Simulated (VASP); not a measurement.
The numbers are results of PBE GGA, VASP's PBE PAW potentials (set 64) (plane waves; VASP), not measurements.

VASP input:

### POSCAR
```
CuZn35O36
1
    4.9323206951    -8.5430314022     0.0000000000
    4.9323206951     8.5430314022     0.0000000000
    0.0000000000     0.0000000000    10.5847754187
Zn O Cu
35 36 1
Direct
  0.2223123851   0.1111277121   0.2507841987
  0.1110731459   0.2221122444   0.0006035203
  0.2224022917   0.1113294905   0.7506029734
  0.1116690458   0.2225331521   0.5007208273
  0.2229141376   0.4447351481   0.2494012871
  0.1110484449   0.5556062367   0.0006092017
  0.2231709414   0.4449761618   0.7506323199
  0.1113984091   0.5556533681   0.5007745180
  0.2223123289   0.7777983289   0.2507578975
  0.1110827760   0.8888520174   0.0008677378
  0.2224285708   0.7777250801   0.7506801646
  0.1111143435   0.8887558043   0.5010087372
  0.5553767599   0.1109934113   0.2509422572
  0.4444797398   0.2222410503   0.0008052879
  0.5554941403   0.1111326872   0.7507395780
  0.4445575443   0.2230691638   0.5007089931
  0.5551509719   0.4447371567   0.2508612348
  0.4446829276   0.5557095405   0.9992078450
  0.5553515393   0.4447849217   0.7504769153
  0.5552183231   0.7768725539   0.2509626033
  0.4444763399   0.8889086889   0.0010749293
  0.5554458578   0.7775035309   0.7507013385
  0.4445441300   0.8879326044   0.5008913132
  0.8888619528   0.1109458706   0.2508942960
  0.7777388034   0.2222197891   0.0008597774
  0.8891318273   0.1112731986   0.7507380393
  0.7775587590   0.2221218879   0.5007988902
  0.8888357761   0.4446128279   0.2508592270
  0.7777406332   0.5555231161   0.0008849703
  0.8889490801   0.4445415007   0.7506669731
  0.7760011385   0.5552350080   0.5005278813
  0.8888203912   0.7776966534   0.2508218505
  0.7778066394   0.8889075668   0.0010091005
  0.8886450631   0.7775545296   0.7506924188
  0.7766484097   0.8876018375   0.5008873240
  0.2221119633   0.1108264954   0.4402168654
  0.1108843351   0.2218188759   0.1900072167
  0.2221924280   0.1109876400   0.9399605843
  0.1113231699   0.2225470036   0.6899867418
  0.2201082454   0.4434253396   0.4379592214
  0.1109221529   0.5557182644   0.1900224872
  0.2216650631   0.4441400309   0.9404578471
  0.1111835024   0.5554411582   0.6900239081
  0.2222620505   0.7777420890   0.4401569671
  0.1110884985   0.8888258359   0.1902915072
  0.2222785950   0.7778669063   0.9400358097
  0.1111626038   0.8888893488   0.6903272663
  0.5552805276   0.1107337437   0.4404649878
  0.4443419390   0.2219564819   0.1900868522
  0.5555796258   0.1110559677   0.9401339359
  0.4445502897   0.2222018007   0.6901368947
  0.5555323683   0.4432341383   0.4389549467
  0.4445967012   0.5556148524   0.1887262088
  0.5559567858   0.4440714909   0.9403820581
  0.4450480408   0.5560162102   0.6945012949
  0.5561412601   0.7791030438   0.4392195020
  0.4444490908   0.8888468044   0.1903776227
  0.5560236777   0.7786263546   0.9405648933
  0.4445578472   0.8891096768   0.6902053688
  0.8890393433   0.1108585576   0.4405221582
  0.7777876826   0.2222334961   0.1904548505
  0.8888785715   0.1111012953   0.9401242818
  0.7778711840   0.2222935550   0.6901695762
  0.8889582613   0.4447420215   0.4404756757
  0.7779212981   0.5556678092   0.1901572670
  0.8888724365   0.4444096289   0.9400103216
  0.7779810637   0.5554794542   0.6899252513
  0.8890012099   0.7776802424   0.4402248623
  0.7779075883   0.8889143842   0.1903531633
  0.8889533605   0.7777922920   0.9400869047
  0.7781322576   0.8892635091   0.6902005958
  0.4399834122   0.5540443608   0.5002896761
```

### INCAR
```
! general
SYSTEM     = CuZn35O36
PREC       = Normal
ENCUT      = 400   ! plane-wave cut-off (eV)
LREAL      = Auto   ! projection in real space or not
LASPH      = .True.
ISYM       = 0
NELECT     = 649.0

! electronic loop
EDIFF      = 1E-6   ! SCF stop (eV)
NELM       = 100   ! most electronic steps
NELMIN     = 4
ALGO       = Fast
LMAXMIX    = 4

! smearing
ISMEAR     = 0   ! Gaussian
SIGMA      = 0.05

! functional
GGA        = PE   ! PBE

! spin
ISPIN      = 2
MAGMOM     = 72*0.0139
NUPDOWN    = 1

! output
LWAVE      = .True.
LCHARG     = .False.
LORBIT     = 11   ! lm-projected

! other
LHYPERFINE = .True.
```

**KPOINTS**
```
Automatic
0
G
 1 1 1
```

POTCAR, in this order: Zn O Cu (PBE.64 set). Program: vasp_gam. Read from the step before: WAVECAR.

What VASP printed:

**OUTCAR**
```
 ion  position               nearest neighbor table
   1  0.222  0.111  0.251-  49 2.00  37 2.00  45 2.00  36 2.01
   2  0.111  0.222  0.001-  42 2.00  62 2.00  38 2.00  37 2.00
   3  0.222  0.111  0.751-  51 2.00  38 2.00  39 2.00  47 2.00
   4  0.112  0.223  0.501-  40 2.00  36 2.00  39 2.00  60 2.01
   5  0.223  0.445  0.249-  40 2.00  53 2.00  37 2.01  41 2.01
   6  0.111  0.556  0.001-  42 2.00  66 2.00  46 2.00  41 2.00
   7  0.223  0.445  0.751-  55 1.99  39 2.01  43 2.01  42 2.01
   8  0.111  0.556  0.501-  40 2.00  44 2.00  43 2.00  64 2.00
   9  0.222  0.778  0.251-  57 2.00  41 2.00  45 2.00  44 2.00
  10  0.111  0.889  0.001-  70 2.00  38 2.00  46 2.00  45 2.01
  11  0.222  0.778  0.751-  59 2.00  46 2.00  43 2.00  47 2.00
  12  0.111  0.889  0.501-  36 2.00  68 2.00  47 2.00  44 2.00
  13  0.555  0.111  0.251-  49 2.00  57 2.00  61 2.01  48 2.01
  14  0.444  0.222  0.001-  54 2.00  49 2.00  50 2.00  38 2.01
  15  0.555  0.111  0.751-  59 2.00  51 2.00  50 2.00  63 2.01
  16  0.445  0.223  0.501-  52 1.99  51 2.01  36 2.01  48 2.01
  17  0.555  0.445  0.251-  52 1.99  53 2.00  65 2.01  49 2.01
  18  0.445  0.556  0.999-  58 2.00  54 2.00  42 2.00  53 2.01
  19  0.555  0.445  0.750-  55 1.98  51 2.01  67 2.01  54 2.01
  20  0.555  0.777  0.251-  56 1.99  53 2.00  69 2.01  57 2.01
  21  0.444  0.889  0.001-  58 2.00  57 2.00  50 2.00  46 2.01
  22  0.555  0.778  0.751-  55 1.98  59 2.01  71 2.01  58 2.01
  23  0.445  0.888  0.501-  56 1.99  59 2.00  44 2.00  48 2.01
  24  0.889  0.111  0.251-  69 2.00  37 2.00  61 2.00  60 2.01
...
```

File OSZICAR:
```
       N       E                     dE             d eps       ncg     rms          rms(c)
DAV:   1    -0.316813293149E+03   -0.31681E+03   -0.42736E-03  2864   0.325E-01    0.388E-01
RMM:   2    -0.316817500882E+03   -0.42077E-02   -0.19643E-03  2003   0.882E-02    0.139E+00
RMM:   3    -0.316814152088E+03    0.33488E-02   -0.34255E-03  1795   0.140E-01    0.164E+00
RMM:   4    -0.316807016753E+03    0.71353E-02   -0.35627E-03  1922   0.126E-01    0.579E-01
RMM:   5    -0.316811994750E+03   -0.49780E-02   -0.46956E-04  1842   0.477E-02    0.569E-01
RMM:   6    -0.316812396119E+03   -0.40137E-03   -0.45277E-04  2107   0.381E-02    0.542E-01
RMM:   7    -0.316812183037E+03    0.21308E-03   -0.81268E-05  1963   0.221E-02    0.478E-01
RMM:   8    -0.316812241439E+03   -0.58402E-04   -0.58970E-04  2321   0.425E-02    0.252E-01
RMM:   9    -0.316812699671E+03   -0.45823E-03   -0.43401E-04  2297   0.428E-02    0.262E-01
RMM:  10    -0.316812760573E+03   -0.60902E-04   -0.78491E-05  2040   0.230E-02    0.290E-01
RMM:  11    -0.316812675853E+03    0.84720E-04   -0.57835E-05  1916   0.154E-02    0.311E-01
RMM:  12    -0.316812653397E+03    0.22456E-04   -0.51541E-05  1757   0.142E-02    0.256E-01
RMM:  13    -0.316812724162E+03   -0.70765E-04   -0.23274E-04  2311   0.294E-02    0.933E-02
RMM:  14    -0.316812798671E+03   -0.74509E-04   -0.55361E-05  2106   0.168E-02    0.425E-02
RMM:  15    -0.316812811737E+03   -0.13066E-04   -0.57506E-06  1427   0.659E-03    0.396E-02
RMM:  16    -0.316812813044E+03   -0.13066E-05   -0.23875E-06  1222   0.443E-03    0.385E-02
RMM:  17    -0.316812817900E+03   -0.48565E-05   -0.84153E-06  1426   0.561E-03    0.162E-02
RMM:  18    -0.316812818554E+03   -0.65379E-06   -0.26329E-06  1203   0.388E-03
   1 F= -.31681282E+03 E0= -.31679642E+03  d E =-.327980E-01  mag=     1.0000
```

### OUTCAR
```
------------------------ aborting loop because EDIFF is reached ----------------------------------------
  FORCE on cell =-STRESS in cart. coord.  units (eV):
  Direction    XX          YY          ZZ          XY          YZ          ZX
  --------------------------------------------------------------------------------------
  Total       -2.9864535     -2.3160790     -3.5626150      0.1431788     -0.0399125      0.0635361
  in kB       -5.3640323     -4.1599584     -6.3988881      0.2571665     -0.0716878      0.1141185
  external PRESSURE =      -5.3076263 kB  Pullay stress =       0.0000000 kB
  volume of cell :      892.02
      direct lattice vectors                 reciprocal lattice vectors
     4.932320695 -8.543031402  0.000000000     0.101372159 -0.058527234  0.000000000
     4.932320695  8.543031402  0.000000000     0.101372159  0.058527234  0.000000000
     0.000000000  0.000000000 10.584775419     0.000000000  0.000000000  0.094475316
 POSITION                                       TOTAL-FORCE (eV/Angst)
 -----------------------------------------------------------------------------------
      1.64463     -0.94985      2.65449        -0.000587     -0.002850      0.002275
      1.64338      0.94861      0.00639        -0.002752     -0.003802      0.002189
      1.64607     -0.94890      7.94496        -0.000366     -0.003199      0.004281
      1.64839      0.94712      5.30002         0.008302      0.001754     -0.001264
      3.29306      1.89502      2.63986         0.005225     -0.000625     -0.003090
      3.28815      3.79787      0.00645        -0.000526      0.003229      0.002734
      3.29552      1.89489      7.94527         0.003441     -0.002150     -0.003104
      3.29011      3.79528      5.30059         0.006101     -0.008834     -0.001007
      4.93287      4.74553      2.65422         0.001065     -0.000614      0.004661
      4.93200      6.64451      0.00918         0.000564      0.000738     -0.000046
      4.93308      4.74392      7.94578        -0.000387      0.002346      0.001870
      4.93168      6.64342      5.30306        -0.002026     -0.000694     -0.001667
      3.28675     -3.79638      2.65617         0.001045     -0.002365      0.004109
      3.28848     -1.89859      0.00852        -0.001756     -0.001842      0.002328
      3.28802     -3.79619      7.94641         0.004396     -0.002588      0.000245
      3.29295     -1.89218      5.29989         0.005203      0.002809      0.000882
      4.93177     -0.94327      2.65531        -0.001484      0.003481      0.000386
      4.93426      0.94850     10.57639        -0.002512     -0.002055     -0.016463
      4.93299     -0.94457      7.94363        -0.002003      0.003454     -0.003647
      6.57030      1.89360      2.65638        -0.001766      0.003290     -0.000763
      6.57668      3.79680      0.01138         0.002246      0.001406     -0.004045
      6.57453      1.89705      7.94601        -0.002876     -0.002114     -0.002705
      6.57220      3.78788      5.30182         0.002748     -0.001145     -0.004715
      4.93137     -6.64576      2.65566        -0.002177      0.003633      0.002200
      4.93212     -4.74582      0.00910        -0.000597      0.000178      0.008529
      4.93432     -6.64527      7.94639        -0.001717      0.005448      0.003144
      4.93075     -4.74511      5.30084        -0.001842     -0.001559      0.000294
      6.57700     -3.79501      2.65529        -0.004071     -0.003732      0.002417
      6.57608     -1.89841      0.00937         0.000756     -0.000239      0.001657
      6.57720     -3.79659      7.94564        -0.002433     -0.003569      0.003958
      6.56608     -1.88601      5.29798        -0.010263      0.004780     -0.005342
      8.21980     -0.94933      2.65489         0.002131     -0.000057      0.003662
      8.22077      0.94914      0.01068        -0.000184     -0.003014     -0.001796
      8.21823     -0.94905      7.94591         0.004719     -0.001155      0.004318
      8.20862      0.94788      5.30178        -0.007771      0.011337     -0.006269
      1.64216     -0.95072      4.65960         0.004045      0.002777     -0.004593
      1.64100      0.94772      2.01118         0.005567      0.000719      0.003041
      1.64335     -0.95003      9.94927        -0.000088     -0.000754      0.003151
      1.64675      0.95019      7.30335        -0.004536     -0.000211     -0.000680
      3.27276      1.90780      4.63570         0.003649     -0.005275      0.003550
      3.28808      3.79991      2.01135        -0.003155     -0.007193     -0.000648
      3.28396      1.90061      9.95454        -0.005135      0.003835      0.001196
      3.28801      3.79531      7.30375         0.001073      0.002295      0.001773
      4.93234      4.74548      4.65896        -0.001863      0.002067      0.002600
      4.93190      6.64423      2.01419         0.002647      0.001301     -0.003405
      4.93304      4.74641      9.95007        -0.000932     -0.000761      0.003434
      4.93258      6.64414      7.30696        -0.002047      0.000082      0.003286
      3.28500     -3.79778      4.66222         0.002170      0.007438     -0.000547
      3.28640     -1.89985      2.01203        -0.000188      0.005278      0.002698
      3.28806     -3.79758      9.95111         0.003884     -0.001143      0.001549
      3.28864     -1.89953      7.30494        -0.000261     -0.006305      0.001948
      4.92624     -0.95937      4.64624         0.004093      0.002596      0.003829
      4.93336      0.94843      1.99762        -0.003347     -0.002047     -0.022759
      4.93246     -0.95584      9.95373         0.001136     -0.005784     -0.000003
      4.93757      0.94800      7.35114        -0.003624      0.002378      0.001117
      6.58585      1.90477      4.64904        -0.010970      0.006627     -0.004903
      6.57624      3.79650      2.01510        -0.002130      0.002576     -0.003845
      6.58292      1.90170      9.95567         0.005839      0.001554     -0.001872
      6.57808      3.79782      7.30567         0.004041     -0.000071      0.006234
      4.93182     -6.64802      4.66283         0.005262     -0.006395      0.001690
      4.93243     -4.74612      2.01592         0.003243     -0.001436      0.000076
      4.93222     -6.64458      9.95100         0.002448      0.003216     -0.002274
      4.93313     -4.74632      7.30529        -0.001193     -0.002694      0.001799
      6.57824     -3.79495      4.66234         0.001688     -0.000550     -0.002614
      6.57769     -1.89872      2.01277        -0.001457     -0.000772      0.004611
      6.57617     -3.79706      9.94980        -0.001490     -0.003280      0.003276
      6.57705     -1.90084      7.30270         0.003706      0.001422     -0.000563
      8.22061     -0.95102      4.65968        -0.003056      0.003314      0.003666
      8.22130      0.94833      2.01485         0.004069     -0.002417     -0.002067
      8.22092     -0.94965      9.95061         0.000619     -0.000766      0.000166
      8.22413      0.94940      7.30562        -0.000841     -0.001430     -0.002748
      4.90286      0.97443      5.29545        -0.010716      0.000130     -0.001387
 -----------------------------------------------------------------------------------
    total drift:                               -0.000391      0.012136      0.225059
  FREE ENERGIE OF THE ION-ELECTRON SYSTEM (eV)
  ---------------------------------------------------
  free  energy   TOTEN  =      -316.8128185540 eV

  energy  without entropy=     -316.7800205788  energy(sigma->0) =     -316.79641957

 total charge

# of ion       s       p       d       tot
------------------------------------------
    1        0.458   0.457   9.892  10.807
    2        0.458   0.458   9.892  10.808
    3        0.457   0.457   9.892  10.806
    4        0.458   0.458   9.889  10.804
    5        0.457   0.460   9.892  10.808
    6        0.458   0.458   9.892  10.808
    7        0.458   0.460   9.892  10.809
    8        0.458   0.458   9.889  10.805
    9        0.458   0.458   9.892  10.807
   10        0.457   0.457   9.892  10.806
   11        0.457   0.457   9.892  10.806
   12        0.457   0.457   9.892  10.806
...
```
(Selected blocks of OUTCAR.)

At this cut-off the stress carries a Pulay error, which pulls relaxed volumes low. The cell is charged, with a uniform compensating background.  The supercell is sampled at Γ alone, which is coarse: total energies, pressure and levels can be off, energies of defects by several tenths of an eV.

The cell is a supercell with a defect, built from ZnO (wurtzite): Cu_Zn, charge -2. That is one electron more than closed-shell Cu⁺ (3d¹⁰) takes up, so this is not an ordinary bound charge state of the defect: the surplus electron has to go into conduction-band states. The highest filled and lowest empty spin-down levels (1.63 and 1.65 eV) lie closer together than the smearing width, so both are partly filled, and the energy and forces belong to this smeared mixture.
